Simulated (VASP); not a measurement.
Calculation: PBEsol GGA, VASP's PBE PAW potentials (set 64) (plane waves; VASP 6.6.1).

VASP ran on this input.

**KPOINTS**
```
Automatic mesh
0
Gamma
7 7 7
0 0 0
```

POSCAR:
```
Ag2O
4.7521710
  0.9999999593   0.0000000000   0.0000000000
  0.0000000000   0.9999999593   0.0000000000
  0.0000000000   0.0000000000   0.9999999593
Ag O
4 2
Cartesian
  0.7499999695   0.2499999898   0.7499999695
  0.2499999898   0.7499999695   0.7499999695
  0.7499999695   0.7499999695   0.2499999898
  0.2499999898   0.2499999898   0.2499999898
  0.0000000000   0.0000000000   0.0000000000
  0.4999999797   0.4999999797   0.4999999797
```

### INCAR
```
SYSTEM  =  Ag2O
PREC  =  Accurate; ENCUT  =  520; LREAL  =  .FALSE.
LASPH  =  .TRUE.
EDIFF  =  1E-7; NELM  =  100; ALGO  =  Normal
LMAXMIX  =  4
ISMEAR  =  1; SIGMA  =  0.1
GGA  =  PS
ISIF  =  2
LWAVE  =  .FALSE.; LCHARG  =  .FALSE.
```

POTCAR, in this order: Ag O (PBE.64 set). Program: vasp_std.

The resulting files:

### OSZICAR
```
       N       E                     dE             d eps       ncg     rms          rms(c)
DAV:   1     0.382340787760E+03    0.38234E+03   -0.28711E+04  1320   0.163E+03
DAV:   2    -0.539301788421E+01   -0.38773E+03   -0.37626E+03  1469   0.361E+02
DAV:   3    -0.275287200192E+02   -0.22136E+02   -0.21920E+02  1520   0.852E+01
DAV:   4    -0.278071461678E+02   -0.27843E+00   -0.27781E+00  1403   0.101E+01
DAV:   5    -0.278101123430E+02   -0.29662E-02   -0.29646E-02  1552   0.103E+00    0.206E+01
DAV:   6    -0.242680936638E+02    0.35420E+01   -0.23350E+01  1640   0.368E+01    0.124E+01
DAV:   7    -0.239784587798E+02    0.28963E+00   -0.22305E+00  1463   0.123E+01    0.885E+00
DAV:   8    -0.240543686565E+02   -0.75910E-01   -0.13780E+00  1434   0.634E+00    0.381E+00
DAV:   9    -0.239436165478E+02    0.11075E+00   -0.37327E-01  1700   0.382E+00    0.682E-01
DAV:  10    -0.239437078135E+02   -0.91266E-04   -0.26270E-02  1370   0.974E-01    0.191E-01
DAV:  11    -0.239437100306E+02   -0.22172E-05   -0.34204E-04  1591   0.111E-01    0.154E-01
DAV:  12    -0.239436740448E+02    0.35986E-04   -0.13296E-04  1357   0.748E-02    0.388E-02
DAV:  13    -0.239436546058E+02    0.19439E-04   -0.11747E-04  1879   0.742E-02    0.111E-02
DAV:  14    -0.239436547204E+02   -0.11465E-06   -0.82575E-06  1340   0.194E-02    0.789E-03
DAV:  15    -0.239436545174E+02    0.20302E-06   -0.19178E-06  1419   0.735E-03    0.147E-03
DAV:  16    -0.239436544853E+02    0.32170E-07   -0.13689E-07   779   0.274E-03
   1 F= -.23943654E+02 E0= -.23943804E+02  d E =0.447208E-03
```

File OUTCAR:
```
------------------------ aborting loop because EDIFF is reached ----------------------------------------
  FORCE on cell =-STRESS in cart. coord.  units (eV):
  Direction    XX          YY          ZZ          XY          YZ          ZX
  --------------------------------------------------------------------------------------
  Total       -1.6894500     -1.6894500     -1.6894500     -0.0000000     -0.0000000      0.0000000
  in kB      -25.2220163    -25.2220163    -25.2220163     -0.0000000     -0.0000000      0.0000000
  external PRESSURE =     -25.2220163 kB  Pullay stress =       0.0000000 kB
  volume of cell :      107.32
      direct lattice vectors                 reciprocal lattice vectors
     4.752170807  0.000000000  0.000000000     0.210430147  0.000000000  0.000000000
     0.000000000  4.752170807  0.000000000     0.000000000  0.210430147  0.000000000
     0.000000000  0.000000000  4.752170807     0.000000000  0.000000000  0.210430147
  FREE ENERGIE OF THE ION-ELECTRON SYSTEM (eV)
  ---------------------------------------------------
  free  energy   TOTEN  =       -23.9436544853 eV

  energy  without entropy=      -23.9441016933  energy(sigma->0) =      -23.94380355
```
(Selected blocks of OUTCAR.)

The compound is Ag2O in the cuprite structure. This cell is one point of a volume scan, at 1.03 of the reference volume.
